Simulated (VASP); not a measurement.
# ScAl31N32 (a cell with a defect) in VASP: single point with HSE06

Aim: the single point of ScAl31N32 (a cell with a defect) with HSE06.

Program: VASP 6.6.1. These are calculated values, not measurements. Logs are shortened: lines on timing, memory, paths and dates and some standing lists are left out, and cuts for length are marked.

**1. The cell of the first run**

The cell holds a defect, 64 atoms: a = 8.755 Å, b = 8.755 Å, c = 8.755 Å, α = 90.00°, β = 90.00°, γ = 90.00°.

**2. Single point, HSE06**

POSCAR

```
ScAl31N32
1.0
    8.7554440000      0.0000000000      0.0000000000
    0.0000000000      8.7554440000      0.0000000000
    0.0000000000      0.0000000000      8.7554440000
Al Sc N
31 1 32
Direct
    0.0000010000      0.0006380000      0.9997240000
    0.9999050000      0.0005320000      0.4999250000
    0.9998880000      0.5007350000      0.9996930000
    0.0001070000      0.5006030000      0.4998020000
    0.5000930000      0.0005710000      0.9996400000
    0.4999980000      0.0006710000      0.4997920000
    0.4999990000      0.5005750000      0.9998220000
    0.2494380000      0.2500810000      0.9999010000
    0.2469370000      0.2475680000      0.5006080000
    0.2494460000      0.7512150000      0.9996850000
    0.2471760000      0.7536180000      0.4992000000
    0.7506050000      0.2500370000      0.9996990000
    0.7529540000      0.2478380000      0.4992220000
    0.7505170000      0.7511320000      0.9997200000
    0.7525940000      0.7532220000      0.5005400000
    0.2494890000      0.0007970000      0.2492460000
    0.2494120000      0.0005210000      0.7503360000
    0.2469460000      0.5013730000      0.2467180000
    0.2471520000      0.5000640000      0.7528080000
    0.7505330000      0.0005160000      0.2492330000
    0.7504940000      0.0006680000      0.7502470000
    0.7529740000      0.5000400000      0.2469910000
    0.7526330000      0.5012400000      0.7524360000
    0.0001690000      0.2500730000      0.2492350000
    0.9998990000      0.2500630000      0.7503680000
    0.9998950000      0.7512170000      0.2492180000
    0.0000200000      0.7511100000      0.7502680000
    0.5007100000      0.2476080000      0.2467650000
    0.4994180000      0.2477690000      0.7527480000
    0.4994590000      0.7535640000      0.2469500000
    0.5006320000      0.7532490000      0.7524590000
    0.4992290000      0.4999320000      0.4992440000
    0.1249530000      0.1255910000      0.1247440000
    0.1233710000      0.1240100000      0.6256410000
    0.1233270000      0.6264740000      0.1231570000
    0.1252540000      0.6260230000      0.6251820000
    0.6258150000      0.1240190000      0.1231940000
    0.6253940000      0.1258200000      0.6251400000
    0.6254380000      0.6260250000      0.1249060000
    0.6338710000      0.6345050000      0.6337120000
    0.3749410000      0.3755520000      0.1249200000
    0.3659920000      0.3666090000      0.6342880000
    0.3744890000      0.8775710000      0.1232110000
    0.3749170000      0.8759430000      0.6251780000
    0.8768970000      0.3750910000      0.1232430000
    0.8753510000      0.3755680000      0.6251680000
    0.8752510000      0.8759290000      0.1246710000
    0.8766710000      0.8772600000      0.6255910000
    0.3749500000      0.1257940000      0.3747660000
    0.3744520000      0.1240410000      0.8766440000
    0.3660060000      0.6350930000      0.3657470000
    0.3749190000      0.6260330000      0.8751700000
    0.8768800000      0.1240630000      0.3742700000
    0.8752800000      0.1255660000      0.8750680000
    0.8753620000      0.6260460000      0.3747500000
    0.8766500000      0.6263750000      0.8763920000
    0.1251920000      0.3755680000      0.3747500000
    0.1233980000      0.3751110000      0.8767020000
    0.1234200000      0.8775480000      0.3742650000
    0.1249260000      0.8758960000      0.8750860000
    0.6343830000      0.3667170000      0.3658550000
    0.6254140000      0.3754970000      0.8751020000
    0.6254100000      0.8759410000      0.3747460000
    0.6257570000      0.8773300000      0.8763930000
```

INCAR.step1

```
PREC = Accurate ; ENCUT = 520
EDIFF = 1E-5 ; ISMEAR = -1
SIGMA = 0.05 ; LREAL = Auto
LASPH = True ; NELM = 100
ALGO = Normal ; ISIF = 2
LWAVE = True ; GGA = PE
ISYM = 0 ; NBANDS = 170
LUSENCCL = False
```

INCAR.step2

```
PREC = Accurate ; ENCUT = 520
EDIFF = 1E-6 ; ISMEAR = -1
SIGMA = 0.05 ; LREAL = Auto
LASPH = True ; NELM = 100
ALGO = Normal ; ISIF = 2
LWAVE = False ; LCHARG = True
GGA = PE ; LHFCALC = True
HFSCREEN = 0.2079 ; PRECFOCK = Fast
LELF = True ; LVHAR = True
ISTART = 1 ; ISYM = 0
NBANDS = 170 ; LUSENCCL = False
```

KPOINTS

```
Automatic mesh
0
Gamma
  1 1 1
  0.25 0.25 0.25
```

Potentials or basis: VASP PAW PBE potentials, release 64 (Al, Sc_sv, N).

The run is started by

```sh
$ cat potpaw_PBE.64/Al/POTCAR potpaw_PBE.64/Sc_sv/POTCAR potpaw_PBE.64/N/POTCAR > POTCAR
$ cp INCAR.step1 INCAR
$ mpirun -np 1 vasp_std > vasp.out
$ cp INCAR.step2 INCAR
$ mpirun -np 1 vasp_std > vasp.out
```

OUTCAR:

```text
PREC = Accurate
   ENCUT = 520
   EDIFF = 1E-6
   ISMEAR = -1
   LREAL = Auto
   LASPH = True
   NELM = 100
   ISIF = 2
   GGA = PE
   LHFCALC = True
   HFSCREEN = 0.2079
   PRECFOCK = Fast
   ISTART = 1
   ISYM = 0

 ion  position               nearest neighbor table
   1  0.000  0.001  1.000-  54 1.89  60 1.89  47 1.89  33 1.90  25 3.09  12 3.09  17 3.09  10 3.09
                             8 3.09  26 3.09  24 3.09  20 3.09  21 3.09  27 3.09  14 3.09  16 3.09
   2  1.000  0.001  0.500-  59 1.88  48 1.88  53 1.88  34 1.88   9 3.06  11 3.06  13 3.06  15 3.06
                            21 3.09  27 3.09  17 3.10  25 3.10  26 3.10  20 3.10  24 3.10  16 3.10
   3  1.000  0.501  1.000-  58 1.88  56 1.88  45 1.88  35 1.88  18 3.06  19 3.06  22 3.06  23 3.06
                            14 3.09  27 3.09  12 3.10  25 3.10  26 3.10  10 3.10   8 3.10  24 3.10
   4  0.000  0.501  0.500-  46 1.90  57 1.90  55 1.90  36 1.90   9 3.09  13 3.10  18 3.10  22 3.10
                            19 3.10  11 3.10  23 3.10  15 3.10  27 3.10  24 3.10  25 3.10  26 3.10
   5  0.500  0.001  1.000-  50 1.88  64 1.88  43 1.88  37 1.88  29 3.06  28 3.06  30 3.06  31 3.06
                            21 3.09  14 3.09  12 3.10  17 3.10  10 3.10  20 3.10   8 3.10  16 3.10
   6  0.500  0.001  0.500-  63 1.90  44 1.90  49 1.90  38 1.90  11 3.09  30 3.10   9 3.10  28 3.10
                            15 3.10  29 3.10  31 3.10  13 3.10  21 3.10  16 3.10  20 3.10  17 3.10
   7  0.500  0.501  1.000-  41 1.90  52 1.90  62 1.90  39 1.90  19 3.09  29 3.09  28 3.10  18 3.10
                            23 3.10  31 3.10  30 3.10  22 3.10   8 3.10  14 3.10  12 3.10  10 3.10
   8  0.249  0.250  1.000-  33 1.89  58 1.89  50 1.89  41 1.90  19 3.08  29 3.08  18 3.08  28 3.08
                            24 3.09  16 3.09   1 3.09  25 3.09  17 3.09   5 3.10   3 3.10   7 3.10
   9  0.247  0.248  0.501-  34 1.88  42 1.88  57 1.90  49 1.90   2 3.06  17 3.08  25 3.08  16 3.08
[... 77 lines left out ...]
  63  0.625  0.876  0.375-   6 1.90  20 1.90  15 1.90  30 1.90
  64  0.626  0.877  0.876-   5 1.88  31 1.89  21 1.89  14 1.89

IMPORTANT INFORMATION: All symmetrisations will be switched off!
NOSYMM: (Re-)initialisation of all symmetry stuff for point group C_1.

----------------------------------------------------------------------------------------

                                     Primitive cell

  volume of cell :     671.1731

  direct lattice vectors                    reciprocal lattice vectors
     8.755444000  0.000000000  0.000000000     0.114214653  0.000000000  0.000000000
     0.000000000  8.755444000  0.000000000     0.000000000  0.114214653  0.000000000
     0.000000000  0.000000000  8.755444000     0.000000000  0.000000000  0.114214653

  length of vectors
     8.755444000  8.755444000  8.755444000     0.114214653  0.114214653  0.114214653

  position of ions in fractional coordinates (direct lattice)
     0.000001000  0.000638000  0.999724000
     0.999905000  0.000532000  0.499925000
     0.999888000  0.500735000  0.999693000
     0.000107000  0.500603000  0.499802000
     0.500093000  0.000571000  0.999640000
     0.499998000  0.000671000  0.499792000
[... 56 lines left out ...]
     0.625410000  0.875941000  0.374746000
     0.625757000  0.877330000  0.876393000

  ion indices of the primitive-cell ions
   primitive index   ion index
                 1           1
                 2           2
                 3           3
                 4           4
                 5           5
                 6           6
[... 56 lines left out ...]
                63          63
                64          64

----------------------------------------------------------------------------------------

 KPOINTS: Automatic mesh

Automatic generation of k-mesh.
 Grid dimensions read from file:
 generate k-points for:    1    1    1

 Generating k-lattice:

  Cartesian coordinates                     Fractional coordinates (reciprocal lattice)
     0.114214653  0.000000000  0.000000000     1.000000000  0.000000000  0.000000000
     0.000000000  0.114214653  0.000000000     0.000000000  1.000000000  0.000000000
     0.000000000  0.000000000  0.114214653     0.000000000  0.000000000  1.000000000

  Length of vectors
     0.114214653  0.114214653  0.114214653

  Shift w.r.t. Gamma in fractional coordinates (k-lattice)
     0.250000000  0.250000000  0.250000000

 Subroutine IBZKPT returns following result:
 ===========================================

 Found      4 irreducible k-points:

 Following reciprocal coordinates:
            Coordinates               Weight
  0.250000  0.250000  0.250000      2.000000
 -0.250000  0.250000  0.250000      2.000000
 -0.250000 -0.250000  0.250000      2.000000
  0.250000 -0.250000  0.250000      2.000000
   k-points           NKPTS =      4   k-points in BZ     NKDIM =      8   number of bands    NBANDS=    170
   number of dos      NEDOS =    301   number of ions     NIONS =     64
   total plane-waves  NPLWV = 343000
   dimension x,y,z NGX =    70 NGY =   70 NGZ =   70
   dimension x,y,z NGXF=   140 NGYF=  140 NGZF=  140
   ions per type =              31   1  32
   NGX,Y,Z   is equivalent  to a cutoff of  13.29, 13.29, 13.29 a.u.
   NGXF,Y,Z  is equivalent  to a cutoff of  26.58, 26.58, 26.58 a.u.
 SYSTEM =  unknown system
   PREC   = accura    normal or accurate (medium, high low for compatibility)
   ISTART =      1    job   : 0-new  1-cont  2-samecut
   ICHARG =      0    charge: 1-file 2-atom 10-const
   ISPIN  =      1    spin polarized calculation?
   LNONCOLLINEAR =      F non collinear calculations
   LSORBIT =      F    spin-orbit coupling
   LASPH  =      T    aspherical Exc in radial PAW
   ENCUT  =  520.0 eV  38.22 Ry    6.18 a.u.  16.28 16.28 16.28*2*pi/ulx,y,z
   NELM   =    100;   NELMIN=  2; NELMDL=  0     # of ELM steps
   EDIFF  = 0.1E-05   stopping-criterion for ELM
   LREAL  =      T    real-space projection
   EDIFFG = 0.1E-04   stopping-criterion for IOM
   NSW    =      0    number of steps for IOM
   IBRION =     -1    ionic relax: 0-MD 1-quasi-New 2-CG
   NFREE  =      0    steps in history (QN), initial steepest desc. (CG)
   ISIF   =      2    stress and relaxation
   ISYM   =      0    0-nonsym 1-usesym 2-fastsym
   POTIM  = 0.5000    time-step for ionic-motion
   TEBEG  =    0.0;   TEEND  =   0.0 temperature during run
   PSTRESS=    0.0 pullay stress
   NELECT =     264.0000    total number of electrons
   NUPDOWN=      -1.0000    fix difference up-down
   EMIN   =  10.00;   EMAX   =-10.00  energy-range for DOS
   EFERMI =   0.00;   METHOD = LEGACY
   ISMEAR =    -1;   SIGMA  =   0.05  broadening in eV -4-tet -1-fermi 0-gaus
   EFERMI_NEDOS =   21; number of points for ismear=-14 and -15
   IALGO  =     38    algorithm
   IMIX   =      1    mixing-type and parameters
     AMIX     =   0.40;   BMIX     =  1.00
     AMIX_MAG =   1.60;   BMIX_MAG =  1.00
  volume/ion in A,a.u.               =      10.49        70.77
  Fermi-wavevector in a.u.,A,eV,Ry     =   1.199494  2.266714 19.575860  1.438785
  Thomas-Fermi vector in A             =   2.335355
   LORBIT       =      0    0 simple, 1 ext, 2 COOP (PROOUT), +10 PAW based schemes
   GGA     = PE    functional components
   LHFCALC =     T    Hartree Fock is set to
   PRECFOCK=fast      Normal, Fast or Accurate (Low or Medium for compatibility)
   ENCUT4O =  -1.0   cutoff for four orbital integrals eV
   NKREDX  =     1    reduce k-point grid by
   NKREDY  =     1    reduce k-point grid by
   NKREDZ  =     1    reduce k-point grid by
   AEXX    =    0.2500 exact exchange contribution
   HFSCREEN=    0.2079 screening length (either q_TF or 0.3 A-1)
   HFSCREENC=   0.2079 screening length for correlation (either q_TF or 0.3 A-1)
   ENCUTFOCK=  -1.0 apply spherical cutoff to Coloumb kernel
   IVDW    =     0    specifies the selected vdW correction
   LEPSILON=     F    determine dielectric tensor
   LRPA    =     F    only Hartree local field effects (RPA)
 non-spin polarized calculation
  energy-cutoff  :      520.00
  volume of cell :      671.17
 maximum number of plane-waves:     18052
 NGX is ok and might be reduce to    70
  NGX = 36; NGY = 36; NGZ = 36

 number of electron     263.9999961 magnetization

 Free energy of the ion-electron system (eV)
  ---------------------------------------------------
  ext. energy  EPLUGINS =         0.00000000
  ---------------------------------------------------
  free energy    TOTEN  =      -559.71597243 eV

  energy without entropy =     -559.71597243  energy(sigma->0) =     -559.71597243

 E-fermi :   6.2168     XC(G=0):  -9.0179

 val. band max:        4.8704187715   @ k =  -0.2500   0.2500   0.2500
 cond. band min:      10.2716312814   @ k =   0.2500  -0.2500   0.2500
 fundamental gap:      5.4012125099
 Fermi energy:         6.2167836773

 k-point     1 :       0.2500    0.2500    0.2500
  band No.  band energies     occupation
      1     -45.0800      2.00000
      2     -22.3692      2.00000
      3     -22.3687      2.00000
      4     -22.3668      2.00000
      5     -11.2193      2.00000
      6     -10.6428      2.00000
[... 577 lines left out ...]
    143      12.1291      0.00000
    144      12.1307      0.00000
 [bands above 144 left out]

------------------------ aborting loop because EDIFF is reached ----------------------------------------

  FORCE on cell =-STRESS in cart. coord.  units (eV):
  Direction    XX          YY          ZZ          XY          YZ          ZX
  --------------------------------------------------------------------------------------
  -------------------------------------------------------------------------------------
  Total        1.7980382      1.8173036      1.8022017     -0.4657944     -0.5181874     -0.5148203
  in kB        4.2921507      4.3381398      4.3020896     -1.1119117     -1.2369806     -1.2289431
  external PRESSURE =       4.3107934 kB  Pullay stress =       0.0000000 kB

 VOLUME and BASIS-vectors are now :
 -----------------------------------------------------------------------------
  energy-cutoff  :      520.00
  volume of cell :      671.17
      direct lattice vectors                 reciprocal lattice vectors
     8.755444000  0.000000000  0.000000000     0.114214653  0.000000000  0.000000000
     0.000000000  8.755444000  0.000000000     0.000000000  0.114214653  0.000000000
     0.000000000  0.000000000  8.755444000     0.000000000  0.000000000  0.114214653

 POSITION                                       TOTAL-FORCE (eV/Angst)
 -----------------------------------------------------------------------------------
      0.00001      0.00559      8.75303         0.014271      0.012271      0.026499
      8.75461      0.00466      4.37707         0.012036      0.014025     -0.004269
      8.75446      4.38416      8.75276         0.014105      0.003101      0.018275
      0.00094      4.38300      4.37599         0.020768      0.030730      0.020242
      4.37854      0.00500      8.75229         0.005518      0.013512      0.024884
      4.37770      0.00587      4.37590         0.025535      0.022124      0.021143
[... 56 lines left out ...]
      5.47574      7.66925      3.28107        -0.022608     -0.027163     -0.016605
      5.47878      7.68141      7.67321        -0.029209     -0.018694     -0.013827
 -----------------------------------------------------------------------------------
    total drift:                                0.014492      0.021314      0.003275

  FREE ENERGIE OF THE ION-ELECTRON SYSTEM (eV)
  ---------------------------------------------------
  free  energy   TOTEN  =      -559.7159724341 eV

  energy  without entropy=     -559.7159724341  energy(sigma->0) =     -559.71597243
```

It took 14 min on 1 × NVIDIA H100 80GB with 1 thread of Intel Xeon Platinum 8481C at 2.70GHz (Sapphire Rapids), shared host; peak memory 1.7 GiB.

What came out:

```yaml
Free_energy: -559.7160 eV
Pressure: 0.4 GPa
Largest_force: 0.227 eV/Å
Band_gap_on_the_k_mesh: 5.40 eV
```

Forces on the atoms (eV/Å):
```
Al   0.014  0.012  0.026
Al   0.012  0.014 -0.004
Al   0.014  0.003  0.018
Al   0.021  0.031  0.020
Al   0.006  0.014  0.025
Al   0.026  0.022  0.021
Al   0.029  0.028  0.027
Al   0.016  0.010  0.010
Al   0.028  0.027  0.060
Al   0.015  0.033  0.034
Al   0.001  0.030 -0.046
Al   0.023  0.020  0.030
Al   0.037 -0.002 -0.049
Al   0.022  0.028  0.024
Al   0.050  0.047  0.042
Al   0.008  0.004  0.014
Al   0.023  0.021  0.033
Al   0.027  0.073  0.027
Al   0.001 -0.043  0.030
Al   0.037  0.026  0.019
Al   0.024  0.016  0.026
Al   0.032 -0.035 -0.002
Al   0.045  0.056  0.040
Al   0.002  0.012  0.021
Al   0.022  0.021  0.030
Al   0.020  0.034  0.020
Al   0.021  0.024  0.027
Al   0.075  0.026  0.026
Al  -0.040 -0.002  0.036
Al  -0.043  0.037 -0.003
Al   0.056  0.048  0.039
Sc   0.092  0.098  0.069
N   -0.012 -0.015 -0.018
N   -0.025 -0.024 -0.022
N   -0.015 -0.025 -0.023
N   -0.034 -0.019 -0.016
N   -0.025 -0.021 -0.026
N   -0.018 -0.028 -0.013
N   -0.021 -0.022 -0.025
N    0.057  0.056  0.066
N   -0.025 -0.021 -0.023
N   -0.154 -0.148  0.077
N    0.000 -0.031 -0.014
N   -0.016 -0.023 -0.018
N   -0.025  0.000 -0.016
N   -0.025 -0.020 -0.016
N   -0.017 -0.021 -0.018
N   -0.018 -0.012 -0.032
N   -0.025 -0.021 -0.021
N   -0.003 -0.010 -0.023
N   -0.146  0.064 -0.140
N   -0.016 -0.024 -0.030
N   -0.023 -0.013  0.000
N   -0.020 -0.020 -0.025
N   -0.029 -0.024 -0.016
N   -0.013 -0.029 -0.013
N   -0.023 -0.025 -0.024
N   -0.012 -0.002 -0.027
N   -0.012 -0.024 -0.002
N   -0.019 -0.019 -0.028
N    0.071 -0.152 -0.148
N   -0.022 -0.015 -0.024
N   -0.023 -0.027 -0.017
N   -0.029 -0.019 -0.014
```

Caveat: the k points lie up to 0.72 Å⁻¹ apart; the PAW data sets were made with another functional, which shifts forces and pressure a little.
